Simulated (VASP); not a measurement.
Level of theory: PBE GGA, VASP's PBE PAW potentials (set 64) (plane waves; VASP).

The input files of a VASP run:

### INCAR
```
# general
SYSTEM  = MnSi
PREC    = Accurate
ENCUT   = 300
LREAL   = .False.
LASPH   = .True.
ISYM    = 0

# electronic loop
EDIFF   = 1E-6
NELM    = 100
ALGO    = Normal
LMAXMIX = 4

# smearing
ISMEAR  = 0
SIGMA   = 0.136

# functional
GGA     = PE

# spin
ISPIN   = 2

# ions
ISIF    = 2

# output
LWAVE   = .False.
LCHARG  = .False.
LORBIT  = 11
```

**KPOINTS**
```
Automatic mesh
0
Gamma
8 8 8
0 0 0
```

File POSCAR:
```
MnSi
1
    4.4842500000     0.0000000000     0.0000000000
    0.0000000000     4.4842500000     0.0000000000
    0.0000000000     0.0000000000     4.4842500000
Mn Si
4 4
Direct
  0.3635400000   0.1364600000   0.8635400000
  0.1364600000   0.8635400000   0.3635400000
  0.8635400000   0.3635400000   0.1364600000
  0.6364600000   0.6364600000   0.6364600000
  0.6542200000   0.8457800000   0.1542200000
  0.8457800000   0.1542200000   0.6542200000
  0.1542200000   0.6542200000   0.8457800000
  0.3457800000   0.3457800000   0.3457800000
```

POTCAR, in this order: Mn_pv Si (PBE.64 set). Program: vasp_std. The INCAR's line for the spin-polarised start is left out here.

Output

### OUTCAR
```
 ion  position               nearest neighbor table
   1  0.364  0.136  0.864-   5 2.26   6 2.36   7 2.36   8 2.36   7 2.51   8 2.51   6 2.51   2 2.75
                             2 2.75   3 2.75   4 2.75   3 2.75   4 2.75
   2  0.136  0.864  0.364-   6 2.26   5 2.36   7 2.36   8 2.36   5 2.51   7 2.51   8 2.51   1 2.75
                             1 2.75   3 2.75   3 2.75   4 2.75   4 2.75
   3  0.864  0.364  0.136-   7 2.26   6 2.36   5 2.36   8 2.36   6 2.51   5 2.51   8 2.51   1 2.75
                             4 2.75   2 2.75   2 2.75   1 2.75   4 2.75
   4  0.636  0.636  0.636-   8 2.26   6 2.36   7 2.36   5 2.36   6 2.51   5 2.51   7 2.51   2 2.75
                             3 2.75   1 2.75   3 2.75   1 2.75   2 2.75
   5  0.654  0.846  0.154-   1 2.26   2 2.36   3 2.36   4 2.36   3 2.51   4 2.51   2 2.51   7 2.77
                             8 2.77   8 2.77   7 2.77   6 2.77   6 2.77
   6  0.846  0.154  0.654-   2 2.26   1 2.36   3 2.36   4 2.36   1 2.51   3 2.51   4 2.51   7 2.77
                             8 2.77   7 2.77   8 2.77   5 2.77   5 2.77
   7  0.154  0.654  0.846-   3 2.26   2 2.36   1 2.36   4 2.36   2 2.51   1 2.51   4 2.51   5 2.77
                             6 2.77   6 2.77   5 2.77   8 2.77   8 2.77
   8  0.346  0.346  0.346-   4 2.26   2 2.36   3 2.36   1 2.36   2 2.51   1 2.51   3 2.51   5 2.77
                             6 2.77   5 2.77   6 2.77   7 2.77   7 2.77
 Subroutine IBZKPT returns following result:
 Found    260 irreducible k-points:

 Following reciprocal coordinates:
            Coordinates               Weight
  0.000000  0.000000  0.000000      1.000000
  0.125000  0.000000  0.000000      2.000000
  0.000000  0.125000  0.000000      2.000000
  0.000000  0.000000  0.125000      2.000000
  0.250000  0.000000  0.000000      2.000000
  0.000000  0.250000  0.000000      2.000000
  0.000000  0.000000  0.250000      2.000000
  0.375000  0.000000  0.000000      2.000000
  0.000000  0.375000  0.000000      2.000000
  0.000000  0.000000  0.375000      2.000000
  0.500000  0.000000  0.000000      1.000000
  0.000000  0.500000  0.000000      1.000000
  0.000000  0.000000  0.500000      1.000000
  0.125000  0.125000  0.000000      2.000000
  0.000000  0.125000  0.125000      2.000000
  0.125000  0.000000  0.125000      2.000000
 -0.125000  0.125000  0.000000      2.000000
 -0.125000  0.000000  0.125000      2.000000
  0.000000 -0.125000  0.125000      2.000000
  0.250000  0.125000  0.000000      2.000000
  0.000000  0.250000  0.125000      2.000000
  0.125000  0.000000  0.250000      2.000000
 -0.125000  0.250000  0.000000      2.000000
 -0.250000  0.000000  0.125000      2.000000
  0.000000  0.125000  0.250000      2.000000
  0.000000 -0.250000  0.125000      2.000000
 -0.125000  0.000000  0.250000      2.000000
  0.250000  0.000000  0.125000      2.000000
  0.000000 -0.125000  0.250000      2.000000
  0.250000 -0.125000  0.000000      2.000000
  0.125000  0.250000  0.000000      2.000000
  0.375000  0.125000  0.000000      2.000000
  0.000000  0.375000  0.125000      2.000000
  0.125000  0.000000  0.375000      2.000000
 -0.125000  0.375000  0.000000      2.000000
 -0.375000  0.000000  0.125000      2.000000
  0.000000  0.125000  0.375000      2.000000
  0.000000 -0.375000  0.125000      2.000000
 -0.125000  0.000000  0.375000      2.000000
  0.375000  0.000000  0.125000      2.000000
   k-points           NKPTS =    260   k-points in BZ     NKDIM =    260   number of bands    NBANDS=     48
   number of dos      NEDOS =    301   number of ions     NIONS =      8
   total plane-waves  NPLWV =  21952
   dimension x,y,z NGX =    28 NGY =   28 NGZ =   28
   dimension x,y,z NGXF=    56 NGYF=   56 NGZF=   56
   ions per type =               4   4
   PREC   = accura    normal or accurate (medium, high low for compatibility)
   ISTART =      0    job   : 0-new  1-cont  2-samecut
   ICHARG =      2    charge: 1-file 2-atom 10-const
   ISPIN  =      2    spin polarized calculation?
   LNONCOLLINEAR =      F non collinear calculations
   LSORBIT =      F    spin-orbit coupling
   INIWAV =      1    electr: 0-lowe 1-rand  2-diag
...
```

OSZICAR:
```
       N       E                     dE             d eps       ncg     rms          rms(c)
DAV:   1     0.626652839123E+03    0.62665E+03   -0.26710E+04 54360   0.119E+03
DAV:   2    -0.196601295069E+02   -0.64631E+03   -0.61230E+03 50328   0.400E+02
DAV:   3    -0.643705850293E+02   -0.44710E+02   -0.43383E+02 56592   0.118E+02
DAV:   4    -0.654118188818E+02   -0.10412E+01   -0.10365E+01 58568   0.176E+01
DAV:   5    -0.654294892293E+02   -0.17670E-01   -0.17667E-01 56624   0.245E+00    0.423E+01
DAV:   6    -0.663490032909E+02   -0.91951E+00   -0.92384E+01 56296   0.724E+01    0.260E+01
DAV:   7    -0.615868572398E+02    0.47621E+01   -0.36271E+01 53744   0.469E+01    0.108E+01
DAV:   8    -0.614230828377E+02    0.16377E+00   -0.21563E+00 57008   0.878E+00    0.302E+00
DAV:   9    -0.613961791275E+02    0.26904E-01   -0.21762E-01 57744   0.320E+00    0.160E+00
DAV:  10    -0.614086682745E+02   -0.12489E-01   -0.43766E-02 63688   0.286E+00    0.158E+00
DAV:  11    -0.613997255725E+02    0.89427E-02   -0.55424E-02 63640   0.303E+00    0.915E-01
DAV:  12    -0.613969337022E+02    0.27919E-02   -0.87159E-03 61480   0.114E+00    0.171E-01
DAV:  13    -0.613970415610E+02   -0.10786E-03   -0.78872E-04 56176   0.226E-01    0.109E-01
DAV:  14    -0.613971848126E+02   -0.14325E-03   -0.54622E-04 63624   0.348E-01    0.166E-01
DAV:  15    -0.613970583730E+02    0.12644E-03   -0.29661E-04 62800   0.261E-01    0.303E-02
DAV:  16    -0.613970627219E+02   -0.43489E-05   -0.16612E-05 55248   0.293E-02    0.121E-02
DAV:  17    -0.613970633819E+02   -0.65999E-06   -0.58483E-06 49120   0.324E-02
   1 F= -.61397063E+02 E0= -.61376106E+02  d E =-.419141E-01  mag=     3.7817
```

### OUTCAR
```
------------------------ aborting loop because EDIFF is reached ----------------------------------------
  FORCE on cell =-STRESS in cart. coord.  units (eV):
  Direction    XX          YY          ZZ          XY          YZ          ZX
  --------------------------------------------------------------------------------------
  Total        2.3648430      2.3648660      2.3647608      0.0020811     -0.0018518     -0.0022963
  in kB       42.0187802     42.0191893     42.0173195      0.0369781     -0.0329033     -0.0408001
  external PRESSURE =      42.0184297 kB  Pullay stress =       0.0000000 kB
  volume of cell :       90.17
      direct lattice vectors                 reciprocal lattice vectors
     4.484250000  0.000000000  0.000000000     0.223002732  0.000000000  0.000000000
     0.000000000  4.484250000  0.000000000     0.000000000  0.223002732  0.000000000
     0.000000000  0.000000000  4.484250000     0.000000000  0.000000000  0.223002732
 POSITION                                       TOTAL-FORCE (eV/Angst)
 -----------------------------------------------------------------------------------
      1.63020      0.61192      3.87233        -0.060661      0.060041     -0.060719
      0.61192      3.87233      1.63020         0.060863     -0.060656     -0.060115
      3.87233      1.63020      0.61192        -0.060559     -0.060695      0.060609
      2.85405      2.85405      2.85405         0.060027      0.060786      0.060711
      2.93369      3.79269      0.69156         0.033408     -0.033973      0.034521
      3.79269      0.69156      2.93369        -0.034736      0.033563      0.034296
      0.69156      2.93369      3.79269         0.035825      0.035762     -0.035659
      1.55056      1.55056      1.55056        -0.034167     -0.034828     -0.033643
 -----------------------------------------------------------------------------------
    total drift:                                0.000661      0.000700     -0.000783
  FREE ENERGIE OF THE ION-ELECTRON SYSTEM (eV)
  ---------------------------------------------------
  free  energy   TOTEN  =       -61.3970633819 eV

  energy  without entropy=      -61.3551492777  energy(sigma->0) =      -61.37610633

 total charge

# of ion       s       p       d       tot
------------------------------------------
    1        0.342   6.405   5.309  12.055
    2        0.342   6.405   5.308  12.055
    3        0.342   6.405   5.306  12.053
    4        0.342   6.405   5.308  12.055
    5        0.745   0.925   0.000   1.670
    6        0.745   0.925   0.000   1.670
    7        0.745   0.925   0.000   1.670
    8        0.745   0.925   0.000   1.670
--------------------------------------------------
tot          4.349  29.320  21.232  54.901

 magnetization (x)

# of ion       s       p       d       tot
------------------------------------------
    1        0.001   0.007   0.991   0.999
    2        0.001   0.007   0.991   0.999
    3        0.001   0.007   0.991   0.999
    4        0.001   0.007   0.991   0.999
    5       -0.012  -0.033   0.000  -0.045
    6       -0.012  -0.033   0.000  -0.045
    7       -0.012  -0.033   0.000  -0.045
    8       -0.012  -0.033   0.000  -0.045
--------------------------------------------------
tot         -0.046  -0.104   3.965   3.815
```
(Selected blocks of OUTCAR.)

At this cut-off the stress carries a Pulay error, which pulls relaxed volumes low. The run has a spin-polarised start. Other spin orders were not tried in this run.

The structure comes from a computed database's MnSi entry; how it stands against other phases isn't given here. The cell was not relaxed at this level. The run is one of a series of settings (ISYM = 0 against the base run), some of them coarse on purpose.
